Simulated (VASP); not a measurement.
Level of theory: HSE06 screened hybrid, VASP's PBE PAW potentials (set 64) (plane waves; VASP).

VASP input:

**INCAR**
```
! general
SYSTEM    =  Ga35MgN36
PREC      =  Normal
ENCUT     =  400
LREAL     =  Auto
LASPH     =  .True.
ISYM      =  0
NELECT    =  289.0

! electronic loop
EDIFF     =  1E-5
NELM      =  50
NELMIN    =  4
ALGO      =  Normal
LMAXMIX   =  4

! smearing
ISMEAR    =  0
SIGMA     =  0.05

! functional
GGA       =  PE
LHFCALC   =  .True.
AEXX      =  0.25
HFSCREEN  =  0.2
PRECFOCK  =  Fast

! spin
ISPIN     =  2
MAGMOM    =  72*0.0139
NUPDOWN   =  1

! ions
ISIF      =  0

! output
LWAVE     =  .False.
LCHARG    =  .False.
LORBIT    =  10
```

File POSCAR:
```
Ga35MgN36
1
    4.8683178927    -8.4321738171     0.0000000000
    4.8683178927     8.4321738171     0.0000000000
    0.0000000000     0.0000000000    10.5562839806
Ga N Mg
35 36 1
Direct
  0.2221101419   0.1111860562   0.2504913234
  0.1107994894   0.2219080164   0.9997243383
  0.2220723704   0.1109831406   0.7492440604
  0.1108430889   0.2237024764   0.4994240663
  0.2208730231   0.4437167332   0.2514888131
  0.1108041187   0.5554498682   0.9998837972
  0.2242284581   0.4453742530   0.7502225113
  0.1107383536   0.5533002223   0.4992751779
  0.2222018697   0.7776124663   0.2505320840
  0.1110748790   0.8887464487   0.9997072314
  0.2221651021   0.7772384056   0.7492383188
  0.1108385777   0.8885533687   0.4995104058
  0.5550811153   0.1108058679   0.2507495019
  0.4443592108   0.2219828706   0.9999102099
  0.5551302552   0.1106019944   0.7495958271
  0.4457837981   0.2236162759   0.4994243680
  0.5558392184   0.4436330729   0.2517562555
  0.4443083561   0.5554669847   0.0004330307
  0.5539962250   0.4452432051   0.7502464109
  0.5560154026   0.7787478492   0.2516065520
  0.4444042941   0.8889308288   0.0000454825
  0.5542232457   0.7750893165   0.7503372170
  0.4458567246   0.8882494293   0.4993952807
  0.8889877607   0.1108703711   0.2507089112
  0.7777180916   0.2221749304   0.0001232788
  0.8887200231   0.1106420111   0.7493716584
  0.7774291847   0.2218388253   0.4994274319
  0.8888066760   0.4447193115   0.2507034897
  0.7777561988   0.5555095594   0.0001118244
  0.8885927185   0.4443621319   0.7495328964
  0.7754319526   0.5534148848   0.4993435774
  0.8885829402   0.7776513831   0.2505037443
  0.7778834748   0.8890334082   0.9998720283
  0.8883596744   0.7772639113   0.7492634232
  0.7754819426   0.8882402590   0.4993648210
  0.2219267753   0.1108969432   0.4386836725
  0.1106555701   0.2213694164   0.1875379141
  0.2220520000   0.1108100710   0.9377883866
  0.1108177854   0.2219595349   0.6886554178
  0.2142385088   0.4402186074   0.4364440585
  0.1105652564   0.5559298021   0.1877080410
  0.2212929902   0.4439548374   0.9394032440
  0.1106151927   0.5550528417   0.6885478194
  0.2219737562   0.7773412487   0.4387155323
  0.1109940982   0.8888017204   0.1881955768
  0.2221407712   0.7777098059   0.9378149267
  0.1108715913   0.8884733753   0.6881300645
  0.5548450470   0.1105082851   0.4387999553
  0.4438161574   0.2213074195   0.1877093816
  0.5557140742   0.1110944983   0.9381375235
  0.4443168681   0.2218356538   0.6886851099
  0.5587340649   0.4402829825   0.4365980646
  0.4442404794   0.5554278503   0.1890111405
  0.5557862750   0.4439356501   0.9394534570
  0.4441058517   0.5552229497   0.6942242687
  0.5589130163   0.7846621037   0.4365277848
  0.4439200589   0.8890770520   0.1877850977
  0.5558582105   0.7783828570   0.9394910860
  0.4444181866   0.8885790540   0.6886358944
  0.8886797867   0.1104999678   0.4387541081
  0.7776277341   0.2221314768   0.1885379780
  0.8886384739   0.1111701552   0.9379154251
  0.7775317198   0.2219389852   0.6881029752
  0.8885616786   0.4444201799   0.4387437259
  0.7782281201   0.5559036900   0.1878610494
  0.8885860371   0.4441368970   0.9380929240
  0.7772952564   0.5550840745   0.6885735722
  0.8885119757   0.7773459311   0.4386455563
  0.7784001193   0.8891688159   0.1876561444
  0.8889627304   0.7777433487   0.9378581620
  0.7774719631   0.8885481443   0.6885344647
  0.4438238620   0.5550246350   0.4984251474
```

### KPOINTS
```
Automatic mesh
0
Gamma
1 1 1
0 0 0
```

POTCAR, in this order: Ga N Mg (PBE.64 set). Program: vasp_gam. Read from the step before: WAVECAR.

Output

OUTCAR:
```
 ion  position               nearest neighbor table
   1  0.222  0.111  0.250-  49 1.98  37 1.98  36 1.99  45 1.99  12 3.23  16 3.23   4 3.24  14 3.24
                            24 3.24   2 3.24  17 3.24   5 3.24  13 3.24  10 3.24  32 3.25   9 3.25
   2  0.111  0.222  1.000-  42 1.98  37 1.98  62 1.98  38 1.99   7 3.24  26 3.24   3 3.24  33 3.24
                             1 3.24  24 3.24  25 3.24  10 3.25  14 3.25  18 3.25   6 3.25   5 3.25
   3  0.222  0.111  0.749-  39 1.98  51 1.98  47 1.98  38 1.99  12 3.24   2 3.24  10 3.24  16 3.24
                            14 3.24  19 3.24   4 3.24  26 3.24  15 3.24   7 3.25  34 3.25  11 3.25
   4  0.111  0.224  0.499-  40 1.94  60 1.98  36 1.99  39 2.00   5 3.21   8 3.21  24 3.22  72 3.23
                             1 3.24  26 3.24  27 3.24   7 3.24   3 3.24  16 3.26  12 3.26  35 3.27
   5  0.221  0.444  0.251-  40 1.95  37 1.99  41 1.99  53 2.00   8 3.21   4 3.21  72 3.21  24 3.24
                            28 3.24   1 3.24   9 3.24   6 3.25   2 3.25  18 3.25  17 3.26  20 3.26
   6  0.111  0.555  1.000-  42 1.98  41 1.98  66 1.98  46 1.99  30 3.24   7 3.24  11 3.24   9 3.24
                            28 3.24  29 3.24  10 3.24  25 3.24  18 3.25   2 3.25  21 3.25   5 3.25
   7  0.224  0.445  0.750-  55 1.95  43 1.99  39 1.99  42 2.00  19 3.21  22 3.21  18 3.23   2 3.24
                            72 3.24   6 3.24   4 3.24   8 3.24  11 3.24   3 3.25  26 3.26  30 3.26
   8  0.111  0.553  0.499-  40 1.94  64 1.98  44 1.99  43 2.00   5 3.21   4 3.21  28 3.22  72 3.23
                             9 3.24  27 3.24  30 3.24   7 3.24  11 3.24  23 3.26  12 3.26  31 3.27
   9  0.222  0.778  0.251-  41 1.98  57 1.98  44 1.99  45 1.99  12 3.23  23 3.23   8 3.24  21 3.24
                             6 3.24  13 3.24  28 3.24  10 3.24   5 3.24  20 3.24   1 3.25  32 3.25
  10  0.111  0.889  1.000-  38 1.98  70 1.98  46 1.98  45 1.99   3 3.24  11 3.24  34 3.24   6 3.24
                             9 3.24   1 3.24  21 3.24  32 3.24  14 3.24  29 3.25   2 3.25  33 3.25
  11  0.222  0.777  0.749-  43 1.98  59 1.98  47 1.98  46 1.99  12 3.24   6 3.24   7 3.24  23 3.24
                            10 3.24  22 3.24  21 3.24  15 3.24  30 3.24   8 3.24   3 3.25  34 3.25
  12  0.111  0.889  0.500-  44 1.98  68 1.98  36 1.98  47 1.99   9 3.23  32 3.23   1 3.23   3 3.24
                            34 3.24  11 3.24  16 3.26   4 3.26  23 3.26  35 3.26   8 3.26  31 3.26
...
```

### OSZICAR
```
       N       E                     dE             d eps       ncg     rms          rms(c)
DAV:   1    -0.517911065222E+03   -0.51791E+03   -0.22247E+01   732   0.123E+01    0.945E+00
DAV:   2    -0.518071164655E+03   -0.16010E+00   -0.70847E-01   849   0.144E+00    0.648E+00
DAV:   3    -0.518024272995E+03    0.46892E-01   -0.18658E-02   834   0.361E-01    0.377E+00
DAV:   4    -0.518004437569E+03    0.19835E-01   -0.14930E-02   834   0.225E-01    0.213E+00
DAV:   5    -0.517998580723E+03    0.58568E-02   -0.39452E-03   843   0.115E-01    0.118E+00
DAV:   6    -0.517996454408E+03    0.21263E-02   -0.85600E-04   834   0.666E-02    0.656E-01
DAV:   7    -0.517995735987E+03    0.71842E-03   -0.32981E-04   831   0.446E-02    0.364E-01
DAV:   8    -0.517995504218E+03    0.23177E-03   -0.10195E-04   831   0.253E-02    0.202E-01
DAV:   9    -0.517995431971E+03    0.72248E-04   -0.35932E-05   651   0.145E-02    0.111E-01
DAV:  10    -0.517995412190E+03    0.19781E-04   -0.13855E-05   447   0.895E-03    0.610E-02
DAV:  11    -0.517995408316E+03    0.38742E-05   -0.56524E-06   462   0.465E-03
   1 F= -.51799541E+03 E0= -.51799541E+03  d E =-.730648E-14  mag=     1.0000
```

OUTCAR:
```
------------------------ aborting loop because EDIFF is reached ----------------------------------------
  volume of cell :      866.68
      direct lattice vectors                 reciprocal lattice vectors
     4.868317893 -8.432173817  0.000000000     0.102704879 -0.059296690  0.000000000
     4.868317893  8.432173817  0.000000000     0.102704879  0.059296690  0.000000000
     0.000000000  0.000000000 10.556283981     0.000000000  0.000000000  0.094730305
  FREE ENERGIE OF THE ION-ELECTRON SYSTEM (eV)
  ---------------------------------------------------
  free  energy   TOTEN  =      -517.9954083155 eV

  energy  without entropy=     -517.9954083155  energy(sigma->0) =     -517.99540832

  exchange ACFDT corr.  =         0.00000000  see jH, gK, PRB 81, 115126

 total charge

# of ion       s       p       d       tot
------------------------------------------
    1        1.024   1.402   0.384   2.809
    2        1.024   1.408   0.387   2.820
    3        1.024   1.405   0.386   2.815
    4        1.026   1.422   0.395   2.843
    5        1.024   1.406   0.388   2.818
    6        1.024   1.408   0.387   2.820
    7        1.023   1.412   0.391   2.827
    8        1.026   1.422   0.394   2.842
    9        1.024   1.402   0.384   2.809
   10        1.023   1.401   0.384   2.808
   11        1.024   1.405   0.386   2.814
   12        1.023   1.403   0.386   2.811
   13        1.023   1.399   0.383   2.806
   14        1.024   1.408   0.387   2.819
   15        1.023   1.405   0.386   2.814
   16        1.026   1.422   0.394   2.842
   17        1.024   1.407   0.389   2.819
   18        1.020   1.390   0.380   2.791
   19        1.023   1.412   0.391   2.826
   20        1.024   1.407   0.389   2.819
   21        1.024   1.408   0.387   2.819
   22        1.023   1.412   0.391   2.827
   23        1.026   1.422   0.394   2.842
   24        1.023   1.399   0.383   2.806
   25        1.024   1.402   0.384   2.810
   26        1.023   1.405   0.386   2.815
   27        1.022   1.400   0.383   2.805
   28        1.023   1.400   0.383   2.806
   29        1.024   1.408   0.387   2.819
   30        1.023   1.405   0.386   2.814
   31        1.026   1.422   0.394   2.842
   32        1.024   1.402   0.384   2.810
   33        1.024   1.408   0.387   2.819
   34        1.024   1.405   0.386   2.814
   35        1.026   1.422   0.394   2.843
   36        1.236   2.453   0.000   3.689
   37        1.236   2.455   0.000   3.692
   38        1.237   2.455   0.000   3.691
   39        1.236   2.454   0.000   3.690
   40        1.235   2.481   0.000   3.715
   41        1.236   2.455   0.000   3.692
   42        1.237   2.456   0.000   3.693
   43        1.236   2.454   0.000   3.690
   44        1.236   2.453   0.000   3.689
   45        1.237   2.453   0.000   3.690
   46        1.237   2.455   0.000   3.691
   47        1.237   2.455   0.000   3.692
   48        1.237   2.458   0.000   3.695
   49        1.236   2.455   0.000   3.692
   50        1.237   2.455   0.000   3.692
   51        1.236   2.454   0.000   3.690
   52        1.235   2.481   0.000   3.715
   53        1.237   2.446   0.000   3.683
   54        1.237   2.456   0.000   3.693
   55        1.233   2.479   0.000   3.713
   56        1.235   2.481   0.000   3.715
   57        1.236   2.456   0.000   3.692
   58        1.237   2.457   0.000   3.693
   59        1.236   2.454   0.000   3.690
   60        1.237   2.458   0.000   3.695
   61        1.237   2.452   0.000   3.689
   62        1.237   2.456   0.000   3.692
   63        1.236   2.455   0.000   3.691
   64        1.237   2.459   0.000   3.695
   65        1.236   2.456   0.000   3.692
   66        1.237   2.455   0.000   3.692
   67        1.236   2.454   0.000   3.690
   68        1.236   2.453   0.000   3.689
   69        1.236   2.455   0.000   3.692
   70        1.237   2.454   0.000   3.691
   71        1.236   2.454   0.000   3.690
   72        0.184   0.207   0.075   0.466
--------------------------------------------------
tot         80.523 137.943  13.638 232.104

 magnetization (x)

# of ion       s       p       d       tot
------------------------------------------
    1        0.009  -0.001  -0.000   0.008
    2        0.009  -0.001  -0.000   0.007
    3        0.009  -0.001  -0.000   0.008
    4        0.007  -0.000  -0.000   0.006
    5        0.009  -0.001  -0.000   0.008
    6        0.009  -0.001  -0.000   0.007
    7        0.008  -0.001  -0.000   0.007
    8        0.007  -0.000  -0.000   0.006
    9        0.009  -0.001  -0.000   0.008
   10        0.009  -0.001  -0.000   0.008
   11        0.009  -0.001  -0.000   0.008
   12        0.008  -0.001  -0.000   0.007
   13        0.010  -0.001  -0.000   0.008
...
```
(Selected blocks of OUTCAR.)

The cell is charged, with a uniform compensating background. The supercell is sampled at Γ alone, which is coarse: total energies, pressure and levels can be off, energies of defects by several tenths of an eV.

The cell is a supercell with a defect, built from GaN (wurtzite): Mg_Ga, charge -2. The acceptor is already full at charge -1: the further electron sits in a conduction-band state spread over the whole cell, as the small, even site moments show, so this is no bound -2 state of the defect. The cell's shape comes from a PBE relaxation.
